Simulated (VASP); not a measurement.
# Ni5C2 in VASP: settings compared

The runs below take Ni5C2 through single point, with vdW-DF, vdW-DF2.

Program: VASP 6.6.1. These are calculated values, not measurements. Logs are shortened: lines on timing, memory, paths and dates and some standing lists are left out, and cuts for length are marked.

### Step 1. The slab as given

The cell holds a slab with vacuum, 7 atoms: a = 2.492 Å, b = 2.492 Å, c = 24.336 Å, α = 90.00°, β = 90.00°, γ = 120.00°.

The cell was built by a generator and needn't be a form met in nature.

### Step 2. Single point, vdW-DF, collinear spin, ferromagnetic start

INCAR

```
  AGGAC = 0.0
  ALGO = Normal
  EDIFF = 1E-6
  ENCUT = 520
  GGA = RE
  ISIF = 2
  ISMEAR = -1
  ISPIN = 2
  LASPH = T
  LCHARG = T
  LELF = T
  LMAXMIX = 4
  LORBIT = 11
  LREAL = F
  LUSE_VDW = T
  LVACPOTAV = T
  LVHAR = T
  LWAVE = F
  MAGMOM = 1 1 1 1 1 0 0
  NBANDS = 42
  NELM = 150
  PREC = Accurate
  SIGMA = 0.05
```

KPOINTS

```
k-points
0
Gamma
  12 12 1
```

POSCAR

```
Ni5C2
1.0
    2.4920000000      0.0000000000      0.0000000000
   -1.2460000000      2.1581353062      0.0000000000
    0.0000000000      0.0000000000     24.3360000000
Ni C
5 2
Direct
    0.0000000000      0.0000000000      0.2670940171
    0.3333333333      0.6666666667      0.3506738988
    0.6666666667      0.3333333333      0.4342537804
    0.0000000000      0.0000000000      0.5178336621
    0.3333333333      0.6666666667      0.6014135437
    0.3333333333      0.6666666667      0.7329059829
    0.6666666667      0.3333333333      0.7329059829
```

Potentials or basis: VASP PAW PBE potentials, release 64 (Ni, C).

Launch:

```sh
$ cat potpaw_PBE.64/Ni/POTCAR potpaw_PBE.64/C/POTCAR > POTCAR
$ mpirun -np 1 vasp_std > vasp.out
```

OUTCAR:

```text
EDIFF = 1E-6
   ENCUT = 520
   GGA = RE
   ISIF = 2
   ISMEAR = -1
   ISPIN = 2
   LASPH = T
   LORBIT = 11
   LREAL = F
   NELM = 150
   PREC = Accurate

 ion  position               nearest neighbor table
   1  0.000  0.000  0.267-   2 2.49   2 2.49   2 2.49
   2  0.333  0.667  0.351-   3 2.49   3 2.49   3 2.49   1 2.49   1 2.49   1 2.49
   3  0.667  0.333  0.434-   2 2.49   2 2.49   2 2.49   4 2.49   4 2.49   4 2.49
   4  0.000  0.000  0.518-   5 2.49   5 2.49   5 2.49   3 2.49   3 2.49   3 2.49
   5  0.333  0.667  0.601-   4 2.49   4 2.49   4 2.49
   6  0.333  0.667  0.733-   7 1.44   7 1.44   7 1.44
   7  0.667  0.333  0.733-   6 1.44   6 1.44   6 1.44

  LATTYP: Found a hexagonal cell.
 ALAT       =     2.4920000000
 C/A-ratio  =     9.7656500803

  Lattice vectors:

 A1 = (   2.4920000000,   0.0000000000,   0.0000000000)
 A2 = (  -1.2460000000,   2.1581353062,   0.0000000000)
 A3 = (   0.0000000000,   0.0000000000,  24.3360000000)

Analysis of symmetry for initial positions (statically):
=====================================================================
 Subroutine PRICEL returns:
 Original cell was already a primitive cell.

 Routine SETGRP: Setting up the symmetry group for a
 hexagonal supercell.

 Subroutine GETGRP returns: Found  6 space group operations
 (whereof  6 operations were pure point group operations)
 out of a pool of 24 trial point group operations.

The static configuration has the point symmetry C_3v.

Analysis of symmetry for dynamics (positions and initial velocities):
=====================================================================
 Subroutine PRICEL returns:
 Original cell was already a primitive cell.

 Routine SETGRP: Setting up the symmetry group for a
 hexagonal supercell.

 Subroutine GETGRP returns: Found  6 space group operations
 (whereof  6 operations were pure point group operations)
 out of a pool of 24 trial point group operations.

The dynamic configuration has the point symmetry C_3v.

Analysis of structural, dynamic, and magnetic symmetry:
=====================================================================
 Subroutine PRICEL returns:
 Original cell was already a primitive cell.

 Routine SETGRP: Setting up the symmetry group for a
 hexagonal supercell.

 Subroutine GETGRP returns: Found  6 space group operations
[... 145 lines left out ...]
   NGX =  9   NGY =  9   NGZ = 91

 number of electron      58.0000008 magnetization       3.2996570

 Free energy of the ion-electron system (eV)
  ---------------------------------------------------
  ext. energy  EPLUGINS =         0.00000000
  ---------------------------------------------------
  free energy    TOTEN  =       -23.48907513 eV

  energy without entropy =      -23.41307276  energy(sigma->0) =      -23.45107395

 E-fermi :   2.4306     XC(G=0):  -7.7848

 val. band max:        2.4281450494   @ k =   0.2500  -0.0000   0.0000
 cond. band min:       2.4431180077   @ k =   0.4167   0.1667   0.0000
 fundamental gap:      0.0149729583
 Fermi energy:         2.4306101945

 spin component 1

 k-point     1 :       0.0000    0.0000    0.0000
  band No.  band energies     occupation
      1     -16.8880      1.00000
      2      -6.0831      1.00000
      3      -5.3219      1.00000
      4      -4.9725      1.00000
      5      -3.7752      1.00000
      6      -2.6467      1.00000
[... 825 lines left out ...]
     40      10.5593      0.00000
     41      11.6983      0.00000
 Fermi energy:         2.4306101945

 spin component 2

 k-point     1 :       0.0000    0.0000    0.0000
  band No.  band energies     occupation
      1     -16.8844      1.00000
      2      -6.1330      1.00000
      3      -5.3433      1.00000
      4      -4.9939      1.00000
      5      -3.7794      1.00000
      6      -2.4904      1.00000
[... 825 lines left out ...]
     40      10.7256      0.00000
     41      11.8814      0.00000
 [bands above 41 left out]

------------------------ aborting loop because EDIFF is reached ----------------------------------------

  FORCE on cell =-STRESS in cart. coord.  units (eV):
  Direction    XX          YY          ZZ          XY          YZ          ZX
  --------------------------------------------------------------------------------------
  -------------------------------------------------------------------------------------
  Total        0.4246258      0.4246258      1.7838653      0.0000000      0.0000000      0.0000000
  in kB        5.1980577      5.1980577     21.8371893      0.0000000      0.0000000      0.0000000
  external PRESSURE =      10.7444349 kB  Pullay stress =       0.0000000 kB

 VOLUME and BASIS-vectors are now :
 -----------------------------------------------------------------------------
  energy-cutoff  :      520.00
  volume of cell :      130.88
      direct lattice vectors                 reciprocal lattice vectors
     2.492000000  0.000000000  0.000000000     0.401284109  0.231681488  0.000000000
    -1.246000000  2.158135306  0.000000000     0.000000000  0.463362977  0.000000000
     0.000000000  0.000000000 24.336000000     0.000000000  0.000000000  0.041091387

 POSITION                                       TOTAL-FORCE (eV/Angst)
 -----------------------------------------------------------------------------------
      0.00000      0.00000      6.50000         0.000000     -0.000000     -0.133932
     -0.00000      1.43876      8.53400         0.000000     -0.000000     -0.106098
      1.24600      0.71938     10.56800        -0.000000     -0.000000      0.006796
      0.00000      0.00000     12.60200         0.000000      0.000000      0.095562
     -0.00000      1.43876     14.63600         0.000000      0.000000      0.043017
     -0.00000      1.43876     17.83600        -0.000000     -0.000000      0.022432
      1.24600      0.71938     17.83600         0.000000     -0.000000      0.072224
 -----------------------------------------------------------------------------------
    total drift:                                0.000001     -0.000000     -0.001503

  FREE ENERGIE OF THE ION-ELECTRON SYSTEM (eV)
  ---------------------------------------------------
  free  energy   TOTEN  =       -23.4890751327 eV

  energy  without entropy=      -23.4130727626  energy(sigma->0) =      -23.45107395

Total vdW correction in eV:     10.7083514

 total charge

# of ion       s       p       d       tot
------------------------------------------
    1        0.486   0.366   8.333   9.186
    2        0.490   0.478   8.346   9.315
    3        0.497   0.482   8.343   9.322
    4        0.490   0.478   8.346   9.314
    5        0.488   0.369   8.343   9.200
    6        0.860   1.763   0.000   2.623
    7        0.860   1.761   0.000   2.621
--------------------------------------------------
tot          4.172   5.697  41.711  51.580

 magnetization (x)

# of ion       s       p       d       tot
------------------------------------------
    1       -0.004  -0.022   0.696   0.670
    2       -0.008  -0.026   0.715   0.682
    3       -0.006  -0.024   0.690   0.660
    4       -0.008  -0.025   0.716   0.683
    5       -0.004  -0.022   0.686   0.660
    6       -0.000  -0.002   0.000  -0.002
    7        0.000   0.005   0.000   0.005
--------------------------------------------------
tot         -0.029  -0.116   3.503   3.357
```

Wall time 11 min (1 thread of Intel Xeon 6975P-C (Granite Rapids), shared host); peak memory 0.8 GiB.

What came out:

```yaml
Free_energy: -23.4891 eV
Largest_force: 0.134 eV/Å
Band_gap_on_the_k_mesh: none (metal or under the smearing width)
Net_moment: 3.30 μB per cell
Site_moments: Ni +0.67, +0.68, +0.66; C -0.00, +0.01 μB
Valence_electrons_inside_the_program's_atomic_spheres: Ni 9.19, 9.31, 9.32, 9.20; C 2.62
```

Forces on the atoms (eV/Å):
```
Ni   0.000  0.000 -0.134
Ni   0.000  0.000 -0.106
Ni   0.000  0.000  0.007
Ni   0.000  0.000  0.096
Ni   0.000  0.000  0.043
C    0.000  0.000  0.022
C    0.000  0.000  0.072
```

Levels at points of the mesh, in eV from the Fermi level:
Spin up:
| k point | band 28 | band 29 | band 30 | band 31 | band 32 | band 33 |
| --- | --- | --- | --- | --- | --- | --- |
| (0.00, 0.00, 0.00) | -0.99 | -0.99 | -0.70 | -0.70 | -0.61 | -0.61 |
| (0.50, 0.00, 0.00) | -0.39 | -0.38 | 0.57 | 1.40 | 1.82 | 2.38 |
Spin down:
```
           k point  band 24  band 25  band 26  band 27  band 28  band 29
(0.00, 0.00, 0.00)    -0.70    -0.70    -0.59    -0.59    -0.35    -0.35
(0.50, 0.00, 0.00)     0.16     0.21     0.25     0.31     0.43     0.44
```

Caveat: the PAW data sets were made with another functional, which shifts forces and pressure a little.

### Step 3. Single point, vdW-DF2, collinear spin, ferromagnetic start

Changes to INCAR since step 2:

```diff
@@ -4,3 +4,3 @@
   ENCUT = 520
-  GGA = RE
+  GGA = ML
   ISIF = 2
@@ -23 +23,2 @@
   SIGMA = 0.05
+  ZAB_VDW = -1.8867
```

KPOINTS is that of step 2.

POSCAR is that of step 2.

Potentials or basis: VASP PAW PBE potentials, release 64 (Ni, C).

Launch:

```sh
$ cat potpaw_PBE.64/Ni/POTCAR potpaw_PBE.64/C/POTCAR > POTCAR
$ mpirun -np 1 vasp_std > vasp.out
```

OUTCAR:

```text
EDIFF = 1E-6
   ENCUT = 520
   GGA = ML
   ISIF = 2
   ISMEAR = -1
   ISPIN = 2
   LASPH = T
   LORBIT = 11
   LREAL = F
   NELM = 150
   PREC = Accurate

 ion  position               nearest neighbor table
   1  0.000  0.000  0.267-   2 2.49   2 2.49   2 2.49
   2  0.333  0.667  0.351-   3 2.49   3 2.49   3 2.49   1 2.49   1 2.49   1 2.49
   3  0.667  0.333  0.434-   2 2.49   2 2.49   2 2.49   4 2.49   4 2.49   4 2.49
   4  0.000  0.000  0.518-   5 2.49   5 2.49   5 2.49   3 2.49   3 2.49   3 2.49
   5  0.333  0.667  0.601-   4 2.49   4 2.49   4 2.49
   6  0.333  0.667  0.733-   7 1.44   7 1.44   7 1.44
   7  0.667  0.333  0.733-   6 1.44   6 1.44   6 1.44

  LATTYP: Found a hexagonal cell.
 ALAT       =     2.4920000000
 C/A-ratio  =     9.7656500803

  Lattice vectors:

 A1 = (   2.4920000000,   0.0000000000,   0.0000000000)
 A2 = (  -1.2460000000,   2.1581353062,   0.0000000000)
 A3 = (   0.0000000000,   0.0000000000,  24.3360000000)

Analysis of symmetry for initial positions (statically):
=====================================================================
 Subroutine PRICEL returns:
 Original cell was already a primitive cell.

 Routine SETGRP: Setting up the symmetry group for a
 hexagonal supercell.

 Subroutine GETGRP returns: Found  6 space group operations
 (whereof  6 operations were pure point group operations)
 out of a pool of 24 trial point group operations.

The static configuration has the point symmetry C_3v.

Analysis of symmetry for dynamics (positions and initial velocities):
=====================================================================
 Subroutine PRICEL returns:
 Original cell was already a primitive cell.

 Routine SETGRP: Setting up the symmetry group for a
 hexagonal supercell.

 Subroutine GETGRP returns: Found  6 space group operations
 (whereof  6 operations were pure point group operations)
 out of a pool of 24 trial point group operations.

The dynamic configuration has the point symmetry C_3v.

Analysis of structural, dynamic, and magnetic symmetry:
=====================================================================
 Subroutine PRICEL returns:
 Original cell was already a primitive cell.

 Routine SETGRP: Setting up the symmetry group for a
 hexagonal supercell.

 Subroutine GETGRP returns: Found  6 space group operations
 (whereof  6 operations were pure point group operations)
 out of a pool of 24 trial point group operations.

The overall configuration has the point symmetry C_3v.

 Subroutine INISYM returns: Found  6 space group operations
 (whereof  6 operations are pure point group operations),
 and found     1 'primitive' translations

----------------------------------------------------------------------------------------

                                     Primitive cell

  volume of cell :     130.8808

  direct lattice vectors                    reciprocal lattice vectors
     2.492000000  0.000000000  0.000000000     0.401284109  0.231681488  0.000000000
    -1.246000000  2.158135306  0.000000000     0.000000000  0.463362977  0.000000000
     0.000000000  0.000000000 24.336000000     0.000000000  0.000000000  0.041091387

  length of vectors
[... 97 lines left out ...]
   NELECT =      58.0000    total number of electrons
   NUPDOWN=      -1.0000    fix difference up-down
   EMIN   =  10.00;   EMAX   =-10.00  energy-range for DOS
   EFERMI =   0.00;   METHOD = LEGACY
   ISMEAR =    -1;   SIGMA  =   0.05  broadening in eV -4-tet -1-fermi 0-gaus
   EFERMI_NEDOS =   21; number of points for ismear=-14 and -15
   IALGO  =     38    algorithm
   IMIX   =      4    mixing-type and parameters
     AMIX     =   0.40;   BMIX     =  1.00
     AMIX_MAG =   1.60;   BMIX_MAG =  1.00
  volume/ion in A,a.u.               =      18.70       126.18
  Fermi-wavevector in a.u.,A,eV,Ry     =   1.248127  2.358618 21.195450  1.557822
  Thomas-Fermi vector in A             =   2.382228
   LORBIT       =     11    0 simple, 1 ext, 2 COOP (PROOUT), +10 PAW based schemes
   GGA     = ML    functional components
   LHFCALC =     F    Hartree Fock is set to
   AEXX    =    0.0000 exact exchange contribution
   IVDW_NL    =     1    kernel type
   BPARAM     = 6.3000
   IVDW    =     0    specifies the selected vdW correction
   LEPSILON=     F    determine dielectric tensor
   LRPA    =     F    only Hartree local field effects (RPA)
 spin polarized calculation
  energy-cutoff  :      520.00
  volume of cell :      130.88
 maximum number of plane-waves:      3561
 NGX is ok and might be reduce to    20
   NGX =  9   NGY =  9   NGZ = 91

Total vdW correction in eV:     10.1870526

 number of electron      58.0000008 magnetization       3.1625519

 Free energy of the ion-electron system (eV)
  ---------------------------------------------------
  ext. energy  EPLUGINS =         0.00000000
  ---------------------------------------------------
  free energy    TOTEN  =       -24.71209620 eV

  energy without entropy =      -24.63589089  energy(sigma->0) =      -24.67399355

 E-fermi :   2.3331     XC(G=0):  -7.8753

 val. band max:        2.3253796131   @ k =   0.3333   0.3333   0.0000
 cond. band min:       2.3341959583   @ k =   0.2500   0.1667   0.0000
 fundamental gap:      0.0088163452
 Fermi energy:         2.3330578194

 spin component 1

 k-point     1 :       0.0000    0.0000    0.0000
  band No.  band energies     occupation
      1     -16.8246      1.00000
      2      -6.1254      1.00000
      3      -5.3667      1.00000
      4      -5.0134      1.00000
      5      -3.8190      1.00000
      6      -2.6939      1.00000
[... 825 lines left out ...]
     40      10.5566      0.00000
     41      11.4642      0.00000
 Fermi energy:         2.3330578194

 spin component 2

 k-point     1 :       0.0000    0.0000    0.0000
  band No.  band energies     occupation
      1     -16.8213      1.00000
      2      -6.1569      1.00000
      3      -5.3744      1.00000
      4      -5.0249      1.00000
      5      -3.8029      1.00000
      6      -2.5322      1.00000
[... 825 lines left out ...]
     40      10.7322      0.00000
     41      11.6515      0.00000
 [bands above 41 left out]

------------------------ aborting loop because EDIFF is reached ----------------------------------------

  FORCE on cell =-STRESS in cart. coord.  units (eV):
  Direction    XX          YY          ZZ          XY          YZ          ZX
  --------------------------------------------------------------------------------------
  -------------------------------------------------------------------------------------
  Total        1.9466452      1.9466452      3.4866285      0.0000000      0.0000000      0.0000000
  in kB       23.8298600     23.8298600     42.6815671      0.0000000      0.0000000      0.0000000
  external PRESSURE =      30.1137624 kB  Pullay stress =       0.0000000 kB

 VOLUME and BASIS-vectors are now :
 -----------------------------------------------------------------------------
  energy-cutoff  :      520.00
  volume of cell :      130.88
      direct lattice vectors                 reciprocal lattice vectors
     2.492000000  0.000000000  0.000000000     0.401284109  0.231681488  0.000000000
    -1.246000000  2.158135306  0.000000000     0.000000000  0.463362977  0.000000000
     0.000000000  0.000000000 24.336000000     0.000000000  0.000000000  0.041091387

 POSITION                                       TOTAL-FORCE (eV/Angst)
 -----------------------------------------------------------------------------------
      0.00000      0.00000      6.50000         0.000000     -0.000000     -0.332555
     -0.00000      1.43876      8.53400        -0.000000     -0.000000     -0.096272
      1.24600      0.71938     10.56800         0.000000     -0.000000      0.006837
      0.00000      0.00000     12.60200         0.000000      0.000000      0.083857
     -0.00000      1.43876     14.63600        -0.000000      0.000000      0.205703
     -0.00000      1.43876     17.83600        -0.000000      0.000000      0.032059
      1.24600      0.71938     17.83600         0.000000     -0.000000      0.100371
 -----------------------------------------------------------------------------------
    total drift:                                0.000002     -0.000001      0.006058

  FREE ENERGIE OF THE ION-ELECTRON SYSTEM (eV)
  ---------------------------------------------------
  free  energy   TOTEN  =       -24.7120962046 eV

  energy  without entropy=      -24.6358908897  energy(sigma->0) =      -24.67399355

Total vdW correction in eV:      9.9682855

 total charge

# of ion       s       p       d       tot
------------------------------------------
    1        0.490   0.360   8.357   9.207
    2        0.492   0.472   8.376   9.339
    3        0.499   0.475   8.372   9.346
    4        0.492   0.471   8.376   9.339
    5        0.492   0.364   8.369   9.225
    6        0.852   1.776   0.000   2.628
    7        0.853   1.774   0.000   2.626
--------------------------------------------------
tot          4.169   5.692  41.850  51.711

 magnetization (x)

# of ion       s       p       d       tot
------------------------------------------
    1       -0.002  -0.017   0.663   0.643
    2       -0.006  -0.022   0.682   0.654
    3       -0.004  -0.020   0.656   0.632
    4       -0.006  -0.021   0.682   0.654
    5       -0.002  -0.017   0.650   0.631
    6       -0.000  -0.003   0.000  -0.003
    7        0.000   0.006   0.000   0.007
--------------------------------------------------
tot         -0.020  -0.095   3.333   3.218
```

It took 11 min on 1 thread of Intel Xeon 6975P-C (Granite Rapids), shared host; peak memory 0.79 GiB.

Results:

- Free energy: -24.7121 eV
- Largest force: 0.333 eV/Å
- Band gap on the k mesh: none (metal or under the smearing width)
- Net moment: 3.16 μB per cell
- Site moments: Ni +0.64, +0.65, +0.63; C -0.00, +0.01 μB
- Valence electrons inside the program's atomic spheres: Ni 9.21, 9.34, 9.35, 9.22; C 2.63

Forces on the atoms (eV/Å):
```
Ni   0.000  0.000 -0.333
Ni   0.000  0.000 -0.096
Ni   0.000  0.000  0.007
Ni   0.000  0.000  0.084
Ni   0.000  0.000  0.206
C    0.000  0.000  0.032
C    0.000  0.000  0.100
```

Levels at points of the mesh, in eV from the Fermi level:
Spin up:
```
           k point  band 26  band 27  band 28  band 29  band 30  band 31  band 32  band 33  band 34  band 35
(0.00, 0.00, 0.00)    -1.17    -1.17    -0.93    -0.93    -0.64    -0.64    -0.54    -0.54    -0.27     0.51
(0.50, 0.00, 0.00)    -0.52    -0.47    -0.32    -0.31     0.67     1.45     1.89     2.46     2.78     2.81
```
Spin down:
```
           k point  band 23  band 24  band 25  band 26  band 27  band 28  band 29  band 30
(0.00, 0.00, 0.00)    -1.33    -0.73    -0.73    -0.61    -0.61    -0.37    -0.37    -0.11
(0.50, 0.00, 0.00)    -0.04     0.14     0.20     0.24     0.31     0.42     0.44     0.77
```

Caveat: the PAW data sets were made with another functional, which shifts forces and pressure a little.
